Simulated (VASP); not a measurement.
# Ga2AsN (R3m) in VASP: further runs, part 2 of 3

VASP 6.6.1. The steps go on from the part before.

## (3) Band structure, PBEsol

This run uses another cell than the first one, of 16.86 Å³/atom, 1.246 times its volume.

File INCAR:

```
SYSTEM = Ga2AsN
PREC     = Accurate       ! precision mode
ENCUT    = 520            ! plane-wave cutoff, eV
EDIFF    = 1E-6           ! SCF threshold, eV
ISMEAR   = 0              ! smearing method
SIGMA    = 0.02           ! smearing width, eV
LREAL    = .FALSE.        ! projectors in reciprocal space
LASPH    = .TRUE.         ! aspherical terms in the spheres
NELM     = 100            ! most SCF steps
ALGO     = Fast           ! electronic algorithm
ISIF     = 2              ! what is computed and relaxed
LWAVE    = .FALSE.        ! write WAVECAR
LCHARG   = .FALSE.        ! write CHGCAR
GGA      = PS             ! functional
```

File KPOINTS:

```
regular mesh
0
G
  8 8 8
  0 0 0
```

File POSCAR:

```
Ga2AsN
1.0
    0.0000000000     -2.5642958300     -2.5642958300
   -2.5642958300      0.0000000000     -2.5642958300
    2.5642958300      2.5642958300     -5.1285916600
Ga N As
2 1 1
Direct
    0.5000000000      0.5000000000      0.5000000000
    0.0000000000      0.0000000000      0.0000000000
    0.8750000000      0.8750000000      0.3750000000
    0.3750000000      0.3750000000      0.8750000000
```

File KPOINTS_OPT:

```
path GLB1,BZGX,QFP1Z,LP
10
line-mode
reciprocal
 0.0000000000  0.0000000000  0.0000000000  G
 0.0000000000 -0.5000000000  0.0000000000  L

 0.0000000000 -0.5000000000  0.0000000000  L
 0.3750000000 -0.3125000000  0.1875000000  B1

 0.3125000000 -0.3125000000  0.5000000000  B
 0.0000000000  0.0000000000  0.5000000000  Z

 0.0000000000  0.0000000000  0.5000000000  Z
 0.0000000000  0.0000000000  0.0000000000  G

 0.0000000000  0.0000000000  0.0000000000  G
 0.3437500000 -0.3437500000  0.0000000000  X

 0.3437500000 -0.3125000000  0.3437500000  Q
 0.5000000000  0.0000000000  0.5000000000  F

 0.5000000000  0.0000000000  0.5000000000  F
 0.4687500000  0.0000000000  0.6562500000  P1

 0.4687500000  0.0000000000  0.6562500000  P1
 0.0000000000  0.0000000000  0.5000000000  Z

 0.0000000000 -0.5000000000  0.0000000000  L
 0.0000000000 -0.4687500000  0.3437500000  P
```

Potentials or basis: VASP PAW PBE potentials, release 64 (Ga_d, N, As).

Launch:

```
$ cat potpaw_PBE.64/Ga_d/POTCAR potpaw_PBE.64/N/POTCAR potpaw_PBE.64/As/POTCAR > POTCAR
$ mpirun -np 1 vasp_std > vasp.out
```

OUTCAR:

```text
SYSTEM = Ga2AsN
   PREC = Accurate
   ENCUT = 520
   EDIFF = 1E-6
   ISMEAR = 0
   LREAL = .FALSE.
   LASPH = .TRUE.
   NELM = 100
   ISIF = 2
   GGA = PS

 ion  position               nearest neighbor table
   1  0.500  0.500  0.500-   3 2.22   4 2.22   3 2.22   3 2.22
   2  0.000  0.000  0.000-   3 2.22   4 2.22   4 2.22   4 2.22
   3  0.875  0.875  0.375-   1 2.22   1 2.22   1 2.22   2 2.22
   4  0.375  0.375  0.875-   2 2.22   2 2.22   1 2.22   2 2.22

  LATTYP: Found a trigonal (rhomboedric) cell.
 ALAT       =     6.2812163330
 COS(alpha) =     0.8333333333
[... 800 lines left out ...]
  --------------------------------------------------------------------------------------
  -------------------------------------------------------------------------------------
  Total        1.9259297      1.9259297      1.9259297     -0.3128383      0.3128383      0.3128383
  in kB       45.7495309     45.7495309     45.7495309     -7.4313221      7.4313221      7.4313221
  external PRESSURE =      45.7495309 kB  Pullay stress =       0.0000000 kB

 VOLUME and BASIS-vectors are now :
 -----------------------------------------------------------------------------
  energy-cutoff  :      520.00
  volume of cell :       67.45
      direct lattice vectors                 reciprocal lattice vectors
     0.000000000 -2.564295830 -2.564295830     0.097492652 -0.292477955 -0.097492652
    -2.564295830  0.000000000 -2.564295830    -0.292477955  0.097492652 -0.097492652
     2.564295830  2.564295830 -5.128591660     0.097492652  0.097492652 -0.097492652

 POSITION                                       TOTAL-FORCE (eV/Angst)
 -----------------------------------------------------------------------------------
      0.00000      0.00000     -5.12859        -2.478788     -2.478788      2.478788
      0.00000      0.00000      0.00000         2.332611      2.332611     -2.332611
     -1.28215     -1.28215     -6.41074        -0.082037     -0.082037      0.082037
      1.28215      1.28215     -6.41074         0.228214      0.228214     -0.228214
 -----------------------------------------------------------------------------------
    total drift:                               -0.000072     -0.000072      0.000079

  FREE ENERGIE OF THE ION-ELECTRON SYSTEM (eV)
  ---------------------------------------------------
  free  energy   TOTEN  =       -19.6571161726 eV

  energy  without entropy=      -19.6570713292  energy(sigma->0) =      -19.65709375
```

stdout:

```text
POSCAR found type information on POSCAR GaN As
 POSCAR found :  3 types and       4 ions
 scaLAPACK will be used
 -----------------------------------------------------------------------------
|                                                                             |
|                                                                             |
|     You enforced a specific xc type in the INCAR file but a different       |
|     I HOPE YOU KNOW WHAT YOU ARE DOING!                                     |
|                                                                             |
 -----------------------------------------------------------------------------

 LDA part: xc-table for (Slater+PW92), standard interpolation
 POSCAR, INCAR and KPOINTS ok, starting setup
 FFT: planning ... GRIDC
 FFT: planning ... GRID_SOFT
 FFT: planning ... GRID
 WAVECAR not read
 entering main loop
 Start KPOINTS_OPT (optional k-point list driver)
k-point batch [1-65\90]
k-point batch [66-90\90]
```

Run time: 2.8 min. Hardware: 1 thread of Intel Xeon Platinum 8488C (Sapphire Rapids), shared host; peak memory 0.3 GiB.

Results:

| Item | Value |
| --- | --- |
| Free energy | -19.6571 eV |
| Pressure | 4.6 GPa |
| Largest force | 4.293 eV/Å |
| Band gap along the path | none (metal or under the smearing width) |

Forces on the atoms (eV/Å):
```
Ga  -2.479 -2.479  2.479
Ga   2.333  2.333 -2.333
N   -0.082 -0.082  0.082
As   0.228  0.228 -0.228
```

Levels at the corners of the path, in eV from the Fermi level:
```
point  band 15  band 16  band 17  band 18  band 19  band 20  band 21  band 22
    Γ    -1.22    -0.40    -0.14     0.00     0.00     3.05     5.00     5.00
    L    -3.53    -3.06    -2.32    -1.91     2.57     3.19     3.98     5.34
    L    -3.53    -3.06    -2.32    -1.91     2.57     3.19     3.98     5.34
   B1    -4.72    -3.34    -2.17    -2.13     2.43     3.84     4.53     6.72
    B    -4.72    -3.34    -2.17    -2.13     2.43     3.84     4.53     6.72
    Z    -1.02    -1.02    -0.34    -0.34     1.68     3.06     4.90     5.25
    Z    -1.02    -1.02    -0.34    -0.34     1.68     3.06     4.90     5.25
    Γ    -1.22    -0.40    -0.14     0.00     0.00     3.05     5.00     5.00
    Γ    -1.22    -0.40    -0.14     0.00     0.00     3.05     5.00     5.00
    X    -4.82    -3.33    -2.36    -2.05     2.49     4.21     4.38     6.26
    Q    -4.82    -3.33    -2.36    -2.05     2.49     4.21     4.38     6.26
    F    -2.83    -2.71    -1.21    -1.20     0.95     2.26     3.12     6.06
    F    -2.83    -2.71    -1.21    -1.20     0.95     2.26     3.12     6.06
   P1    -2.81    -2.73    -1.86    -1.34     1.45     2.47     3.44     5.72
   P1    -2.81    -2.73    -1.86    -1.34     1.45     2.47     3.44     5.72
    Z    -1.02    -1.02    -0.34    -0.34     1.68     3.06     4.90     5.25
    L    -3.53    -3.06    -2.32    -1.91     2.57     3.19     3.98     5.34
    P    -2.81    -2.73    -1.86    -1.34     1.45     2.47     3.44     5.72
```

Caveat: the PAW data sets were made with another functional, which shifts forces and pressure a little.

## (4) Band structure, PBEsol

This run uses another cell than the first one, of 16.90 Å³/atom, 1.249 times its volume.

File INCAR:

```
ALGO = Normal
EDIFF = 1E-7
ENCUT = 520
GGA = PS
ISIF = 2
ISMEAR = 0
LASPH = T
LCHARG = F
LREAL = F
LWAVE = F
NELM = 100
PREC = Accurate
SIGMA = 0.02
```

File KPOINTS:

```
k-points
0
Gamma
  3 3 3
```

File POSCAR:

```
Ga2AsN                                  
1.0
   -0.0000000000     -2.5501723307     -2.5501723307
   -2.5501723307     -0.0000000000     -2.5501723307
    2.6152452733      2.6152452733     -5.1654176040
  Ga              N               As            
     2     1     1
Direct
     0.5149029953937683    0.5149029953937683    0.4552910138186942
     0.9822928622841379    0.9822928622841379    0.0531214131475856
     0.8750482375695208    0.8750482375695208    0.3748552872914378
     0.3777559047525725    0.3777559047525725    0.8667322857422824
```

KPOINTS_OPT is that of step 3.

Launch:

```
$ cat potpaw_PBE.64/Ga_d/POTCAR potpaw_PBE.64/N/POTCAR potpaw_PBE.64/As/POTCAR > POTCAR
$ mpirun -np 1 vasp_std > vasp.out
```

Wall time 73 s (1 thread of Intel Xeon Platinum 8488C (Sapphire Rapids), shared host); peak memory 0.19 GiB.

It converged, with:

| Quantity | Value |
| --- | --- |
| Free energy | -20.3545 eV |
| Pressure | 0.1 GPa |
| Largest force | 0.004 eV/Å |
| Band gap along the path | none (metal or under the smearing width) |

Forces on the atoms (eV/Å):
```
Ga   0.001  0.001 -0.001
Ga   0.001  0.001 -0.001
N    0.000  0.000  0.000
As  -0.002 -0.002  0.002
```

Levels at the corners of the path, in eV from the Fermi level:
| point | band 14 | band 15 | band 16 | band 17 | band 18 | band 19 | band 20 | band 21 | band 22 |
| --- | --- | --- | --- | --- | --- | --- | --- | --- | --- |
| Γ | -3.10 | -3.10 | -2.12 | -1.73 | 0.13 | 0.13 | 3.03 | 4.77 | 4.77 |
| L | -6.91 | -4.72 | -4.39 | -4.07 | -1.93 | 1.22 | 2.72 | 2.80 | 4.02 |
| L | -6.91 | -4.72 | -4.39 | -4.07 | -1.93 | 1.22 | 2.72 | 2.80 | 4.02 |
| B1 | -7.28 | -5.43 | -4.64 | -3.77 | -2.90 | 1.71 | 2.27 | 2.93 | 5.37 |
| B | -7.28 | -5.43 | -4.64 | -3.77 | -2.90 | 1.71 | 2.27 | 2.93 | 5.37 |
| Z | -5.39 | -3.06 | -3.06 | -0.22 | -0.05 | -0.05 | 3.13 | 3.38 | 5.03 |
| Z | -5.39 | -3.06 | -3.06 | -0.22 | -0.05 | -0.05 | 3.13 | 3.38 | 5.03 |
| Γ | -3.10 | -3.10 | -2.12 | -1.73 | 0.13 | 0.13 | 3.03 | 4.77 | 4.77 |
| Γ | -3.10 | -3.10 | -2.12 | -1.73 | 0.13 | 0.13 | 3.03 | 4.77 | 4.78 |
| X | -7.28 | -5.54 | -4.60 | -3.86 | -2.93 | 1.68 | 2.75 | 2.82 | 4.87 |
| Q | -7.28 | -5.54 | -4.60 | -3.86 | -2.93 | 1.68 | 2.75 | 2.82 | 4.87 |
| F | -7.63 | -4.24 | -4.07 | -2.29 | -1.56 | 0.01 | 1.15 | 1.85 | 4.92 |
| F | -7.63 | -4.24 | -4.07 | -2.29 | -1.56 | 0.01 | 1.15 | 1.85 | 4.92 |
| P1 | -7.35 | -4.19 | -4.19 | -2.95 | -1.64 | 0.37 | 1.66 | 2.04 | 4.59 |
| P1 | -7.35 | -4.19 | -4.19 | -2.95 | -1.64 | 0.37 | 1.66 | 2.04 | 4.59 |
| Z | -5.39 | -3.06 | -3.06 | -0.22 | -0.05 | -0.05 | 3.13 | 3.38 | 5.03 |
| L | -6.91 | -4.72 | -4.39 | -4.07 | -1.93 | 1.22 | 2.72 | 2.80 | 4.02 |
| P | -7.35 | -4.19 | -4.19 | -2.95 | -1.64 | 0.37 | 1.66 | 2.04 | 4.59 |

Caveat: the k mesh is coarse (spacing up to 0.68 Å⁻¹), so the values aren't converged; the PAW data sets were made with another functional, which shifts forces and pressure a little.

[end of part 2 of 3]
